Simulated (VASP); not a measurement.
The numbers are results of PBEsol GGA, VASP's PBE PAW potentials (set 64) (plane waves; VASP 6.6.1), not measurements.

VASP input:

POSCAR:
```
CaO
1.0
  0.0000000000   2.3869375820   2.3869375820
  2.3869375820   0.0000000000   2.3869375820
  2.3869375820   2.3869375820   0.0000000000
Ca O
1 1
Cartesian
  0.0000000000   0.0000000000   0.0000000000
  2.3869375820   2.3869375820   2.3869375820
```

**INCAR**
```
SYSTEM=CaO
PREC=Accurate; ENCUT=520; LREAL=.FALSE.
LASPH=.TRUE.
EDIFF=1E-6; NELM=100; ALGO=Normal
ISMEAR=0; SIGMA=0.05
GGA=PS
IBRION=2; NSW=60; ISIF=3
EDIFFG=-0.01
LWAVE=.FALSE.; LCHARG=.FALSE.
```

### KPOINTS
```
Automatic
0
Gamma
  9 9 9
```

POTCAR, in this order: Ca_sv O (PBE.64 set). Program: vasp_std.

Task: Predict the energy per atom (σ→0), volume per atom.

Result: 
```yaml
energy per atom (σ→0): -6.706 eV/atom
volume_per_atom: 13.63 Å³/atom
```

OSZICAR:
```
...
   1 F= -.13411254E+02 E0= -.13411254E+02  d E =-.134113E+02
       N       E                     dE             d eps       ncg     rms          rms(c)
DAV:   1    -0.134116986931E+02   -0.44476E-03   -0.11185E-02   908   0.129E+00    0.141E-01
DAV:   2    -0.134113423126E+02    0.35638E-03   -0.13504E-03   944   0.361E-01    0.549E-02
DAV:   3    -0.134112740043E+02    0.68308E-04   -0.16678E-04  1428   0.169E-01    0.211E-02
DAV:   4    -0.134112663295E+02    0.76748E-05   -0.63494E-05  1340   0.740E-02    0.698E-03
DAV:   5    -0.134112664727E+02   -0.14320E-06   -0.55260E-07   640   0.892E-03
   2 F= -.13411266E+02 E0= -.13411266E+02  d E =-.126781E-04
```

The structure was generated: CaO was put into the rock salt type (Fm-3m), which need not be its known phase. This run relaxes it. Symmetry was kept, so distortions that lower it aren't found. The start is the result of an earlier pass.
